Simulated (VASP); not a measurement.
# ThSi2 (I4/mmm) in VASP: a series of runs, part 2 of 2

VASP 6.6.1. The steps go on from the part before.

## 4. Relaxation of shape and atoms at fixed volume, PBE

This run uses another cell than the first one, of 20.41 Å³/atom, 0.891 times its volume.

Contents of INCAR:

```
SYSTEM = ThSi2
  PREC = Accurate
  ENCUT = 600
  EDIFF = 1E-7
  ISMEAR = 0
  SIGMA = 0.05
  LREAL = .False.
  LASPH = .True.
  NELM = 100
  ALGO = Normal
  ISIF = 4
  LWAVE = .False.
  LCHARG = .False.
  GGA = PE
  IBRION = 2
  NSW = 60
  EDIFFG = -0.01
```

Contents of KPOINTS:

```
Automatic mesh
0
Gamma
  14 14 14
  0 0 0
```

Contents of POSCAR:

```
ThSi2
1.0
   -1.7202774130      1.7202774130      5.1734206778
    1.7202774130     -1.7202774130      5.1734206778
    1.7202774130      1.7202774130     -5.1734206778
Th Si
1 2
Direct
    0.0000000000      0.0000000000      0.0000000000
    0.2956150737      0.2956150737      0.0000000000
    0.7043849263      0.7043849263      0.0000000000
```

Potentials or basis: VASP PAW PBE potentials, release 64 (Th, Si).

Started as:

```sh
$ cat potpaw_PBE.64/Th/POTCAR potpaw_PBE.64/Si/POTCAR > POTCAR
$ mpirun -np 1 vasp_std > vasp.out
```

OUTCAR:

```text
SYSTEM = ThSi2
   PREC = Accurate
   ENCUT = 600
   EDIFF = 1E-7
   ISMEAR = 0
   LREAL = .False.
   LASPH = .True.
   NELM = 100
   ISIF = 4
   GGA = PE
   IBRION = 2
   NSW = 60
   EDIFFG = -0.01

 ion  position               nearest neighbor table
   1  0.000  0.000  0.000-   2 3.06   3 3.06   3 3.22   2 3.22   3 3.22   3 3.22   3 3.22   2 3.22
                             2 3.22   2 3.22
   2  0.296  0.296  0.000-   3 2.61   3 2.61   3 2.61   3 2.61   1 3.06   1 3.22   1 3.22   1 3.22
                             1 3.22
   3  0.704  0.704  0.000-   2 2.61   2 2.61   2 2.61   2 2.61   1 3.06   1 3.22   1 3.22   1 3.22
                             1 3.22

  LATTYP: Found a body centered tetragonal cell.
 ALAT       =     3.4405548260
 C/A-ratio  =     3.0073176795

  Lattice vectors:

 A1 = (  -1.7202774130,   1.7202774130,   5.1734206778)
 A2 = (   1.7202774130,  -1.7202774130,   5.1734206778)
 A3 = (   1.7202774130,   1.7202774130,  -5.1734206778)

Analysis of symmetry for initial positions (statically):
=====================================================================
 Subroutine PRICEL returns:
 Original cell was already a primitive cell.

 Routine SETGRP: Setting up the symmetry group for a
 body centered tetragonal supercell.

 Subroutine GETGRP returns: Found 16 space group operations
 (whereof 16 operations were pure point group operations)
 out of a pool of 16 trial point group operations.

The static configuration has the point symmetry D_4h.

Analysis of symmetry for dynamics (positions and initial velocities):
=====================================================================
 Subroutine PRICEL returns:
 Original cell was already a primitive cell.

 Routine SETGRP: Setting up the symmetry group for a
 body centered tetragonal supercell.

 Subroutine GETGRP returns: Found 16 space group operations
 (whereof 16 operations were pure point group operations)
 out of a pool of 16 trial point group operations.

The dynamic configuration has the point symmetry D_4h.

 Subroutine INISYM returns: Found 16 space group operations
 (whereof 16 operations are pure point group operations),
 and found     1 'primitive' translations

----------------------------------------------------------------------------------------

                                     Primitive cell

  volume of cell :      61.2399

  direct lattice vectors                    reciprocal lattice vectors
    -1.720277413  1.720277413  5.173420678     0.000000000  0.290650796  0.096647853
     1.720277413 -1.720277413  5.173420678     0.290650796  0.000000000  0.096647853
     1.720277413  1.720277413 -5.173420678     0.290650796  0.290650796  0.000000000

  length of vectors
     5.716903906  5.716903906  5.716903906     0.306298372  0.306298372  0.411042298

  position of ions in fractional coordinates (direct lattice)
     0.000000000  0.000000000  0.000000000
     0.295615074  0.295615074  0.000000000
     0.704384926  0.704384926  0.000000000

  ion indices of the primitive-cell ions
   primitive index   ion index
                 1           1
                 2           2
                 3           3

----------------------------------------------------------------------------------------

 KPOINTS: Automatic mesh
[... 59 lines left out ...]
   PREC   = accura    normal or accurate (medium, high low for compatibility)
   ISTART =      0    job   : 0-new  1-cont  2-samecut
   ICHARG =      2    charge: 1-file 2-atom 10-const
   ISPIN  =      1    spin polarized calculation?
   LNONCOLLINEAR =      F non collinear calculations
   LSORBIT =      F    spin-orbit coupling
   LASPH  =      T    aspherical Exc in radial PAW
   ENCUT  =  600.0 eV  44.10 Ry    6.64 a.u.  11.42 11.42 11.42*2*pi/ulx,y,z
   NELM   =    100;   NELMIN=  2; NELMDL= -5     # of ELM steps
   EDIFF  = 0.1E-06   stopping-criterion for ELM
   LREAL  =      F    real-space projection
   EDIFFG = -.1E-01   stopping-criterion for IOM
   NSW    =     60    number of steps for IOM
   IBRION =      2    ionic relax: 0-MD 1-quasi-New 2-CG
   NFREE  =      1    steps in history (QN), initial steepest desc. (CG)
   ISIF   =      4    stress and relaxation
   ISYM   =      2    0-nonsym 1-usesym 2-fastsym
   POTIM  = 0.5000    time-step for ionic-motion
   TEBEG  =    0.0;   TEEND  =   0.0 temperature during run
   PSTRESS=    0.0 pullay stress
   NELECT =      20.0000    total number of electrons
   NUPDOWN=      -1.0000    fix difference up-down
   EMIN   =  10.00;   EMAX   =-10.00  energy-range for DOS
   EFERMI =   0.00;   METHOD = LEGACY
   ISMEAR =     0;   SIGMA  =   0.05  broadening in eV -4-tet -1-fermi 0-gaus
   EFERMI_NEDOS =   21; number of points for ismear=-14 and -15
   IALGO  =     38    algorithm
   IMIX   =      4    mixing-type and parameters
     AMIX     =   0.40;   BMIX     =  1.00
     AMIX_MAG =   1.60;   BMIX_MAG =  1.00
  volume/ion in A,a.u.               =      20.41       137.76
  Fermi-wavevector in a.u.,A,eV,Ry     =   1.127388  2.130454 17.293042  1.271003
  Thomas-Fermi vector in A             =   2.264073
   LORBIT       =      0    0 simple, 1 ext, 2 COOP (PROOUT), +10 PAW based schemes
   GGA     = PE    functional components
   LHFCALC =     F    Hartree Fock is set to
   AEXX    =    0.0000 exact exchange contribution
   IVDW    =     0    specifies the selected vdW correction
   LEPSILON=     F    determine dielectric tensor
   LRPA    =     F    only Hartree local field effects (RPA)
 conjugate gradient relaxation of ions
 non-spin polarized calculation
 Gauss-broadening in eV      SIGMA  =   0.05
  energy-cutoff  :      600.00
  volume of cell :       61.24
 maximum number of plane-waves:      2064
 NGX is ok and might be reduce to    48
   NGX = 23   NGY = 23   NGZ = 23

--------------------------------------- Ionic step        1  -------------------------------------------

 number of electron      19.9999999 magnetization

 Free energy of the ion-electron system (eV)
  ---------------------------------------------------
  ext. energy  EPLUGINS =         0.00000000
  ---------------------------------------------------
  free energy    TOTEN  =       -19.16693049 eV

  energy without entropy =      -19.16351833  energy(sigma->0) =      -19.16522441

------------------------ aborting loop because EDIFF is reached ----------------------------------------

  FORCE on cell =-STRESS in cart. coord.  units (eV):
  Direction    XX          YY          ZZ          XY          YZ          ZX
  --------------------------------------------------------------------------------------
  -------------------------------------------------------------------------------------
  Total        0.1848889      0.1848889     -0.1840870      0.0000000      0.0000000      0.0000000
  in kB        4.8371178      4.8371178     -4.8161379      0.0000000      0.0000000      0.0000000
  external PRESSURE =       1.6193659 kB  Pullay stress =       0.0000000 kB
[... 98 lines left out ...]
--------------------------------------- Ionic step        4  -------------------------------------------

 number of electron      19.9999999 magnetization

 Free energy of the ion-electron system (eV)
  ---------------------------------------------------
  ext. energy  EPLUGINS =         0.00000000
  ---------------------------------------------------
  free energy    TOTEN  =       -19.16773996 eV

  energy without entropy =      -19.16432029  energy(sigma->0) =      -19.16603013

 E-fermi :   8.5387     XC(G=0): -11.0188

 val. band max:        8.5365057542   @ k =   0.3571   0.0000   0.0000
 cond. band min:       8.5396549842   @ k =  -0.4286   0.5000   0.2857
 fundamental gap:      0.0031492300
 Fermi energy:         8.5387326528

 k-point     1 :       0.0000    0.0000    0.0000
  band No.  band energies     occupation
      1     -30.8439      2.00000
      2      -9.1079      2.00000
      3      -8.0288      2.00000
      4      -8.0288      2.00000
      5      -2.9976      2.00000
      6       4.7327      2.00000
      7       4.8284      2.00000
      8       7.2065      2.00000
      9       7.2065      2.00000
     10       7.4030      2.00000
     11       9.3884      0.00000
     12       9.4646      0.00000
     13      10.7914      0.00000
     14      10.7914      0.00000
[... 377 lines left out ...]
      1     -30.7507      2.00000
      2      -9.1523      2.00000
      3      -8.9429      2.00000
      4      -8.2868      2.00000
      5      -1.3691      2.00000
      6       2.7454      2.00000
      7       5.1110      2.00000
      8       6.3742      2.00000
      9       6.8855      2.00000
     10       8.4722      1.94017
     11       9.4368      0.00000
     12       9.9374      0.00000
     13      10.1553      0.00000
     14      10.7767      0.00000

 [... further k-points ...]
[... 5 lines left out ...]
  --------------------------------------------------------------------------------------
  -------------------------------------------------------------------------------------
  Total        0.1195849      0.1195849      0.1268910      0.0000000      0.0000000      0.0000000
  in kB        3.1286144      3.1286144      3.3197597      0.0000000      0.0000000      0.0000000
  external PRESSURE =       3.1923295 kB  Pullay stress =       0.0000000 kB
[... 18 lines left out ...]
  FREE ENERGIE OF THE ION-ELECTRON SYSTEM (eV)
  ---------------------------------------------------
  free  energy   TOTEN  =       -19.1677399642 eV

  energy  without entropy=      -19.1643202937  energy(sigma->0) =      -19.16603013

 reached required accuracy - stopping structural energy minimisation
```

CONTCAR:

```text
ThSi2
   1.00000000000000
    -1.7236297358809838    1.7236297358809838    5.1533164630782187
     1.7236297358809838   -1.7236297358809838    5.1533164630782187
     1.7236297358809838    1.7236297358809838   -5.1533164630782187
  Th              Si
     1     2
Direct
     1.0000000000000000    1.0000000000000000    0.0000000000000000
     0.2953962836768214    0.2953962836768214    1.0000000000000000
     0.7046037163231786    0.7046037163231786    0.0000000000000000

  0.00000000E+00  0.00000000E+00  0.00000000E+00
  0.00000000E+00  0.00000000E+00  0.00000000E+00
  0.00000000E+00  0.00000000E+00  0.00000000E+00
```

Run time: 13 min. Hardware: 1 thread of AMD EPYC 9R45 (Zen 5), shared host; peak memory 0.57 GiB.

Results:

- Free energy: -19.1677 eV
- Energy gained by relaxing: 0.3 meV/atom
- Ionic steps: 4
- Pressure after relaxing: 0.3 GPa
- Largest force after relaxing: 0.006 eV/Å
- Band gap on the k mesh: none (metal or under the smearing width)

Forces in eV/Å, atoms in the order of the input:
```
Th   0.000  0.000  0.000
Si   0.000  0.000 -0.006
Si   0.000  0.000  0.006
```

The path:
```tsv
step	energy change (eV)	largest force (eV/Å)	pressure (GPa)	volume (Å³)
1	0.0000	0.0358	0.16	61.24
2	-0.0008	0.0108	0.32	61.24
3	-0.0008	0.0108	0.32	61.24
4	-0.0008	0.0059	0.32	61.24
```

Final structure:
```
Th Si
1.0
    -1.72363    1.72363    5.15332
     1.72363   -1.72363    5.15332
     1.72363    1.72363   -5.15332
Th Si
1 2
Direct
  0.00000 0.00000 0.00000
  0.29540 0.29540 0.00000
  0.70460 0.70460 0.00000
```

Caveat: spin-orbit coupling is left out, which moves the levels of the heavy elements.

## 5. Summary

| task | cell | k mesh | cutoff (eV) | gap on the mesh (eV) | pressure (GPa) | largest force (eV/Å) |
| --- | --- | --- | --- | --- | --- | --- |
| single point | I4/mmm, 22.92 Å³/atom | 8 × 8 × 8 | 520 | none | -3.5 | 0.60 |
| single point | I4/mmm, 20.41 Å³/atom | 14 × 14 × 14 | 520 | none | 0.3 | - |
| relaxation of shape and atoms at fixed volume | relaxed at fixed volume | 14 × 14 × 14 | 600 | none | 0.3 | 0.01 |

Alike in all rows: level PBE; potentials or basis VASP PAW PBE potentials, release 64 (Th, Si); no spin polarisation; smearing gaussian 0.05 eV.

Caveats: spin-orbit coupling is left out, which moves the levels of the heavy elements.

Total energies depend on the potentials used, so only differences within one code and one set of settings carry meaning.
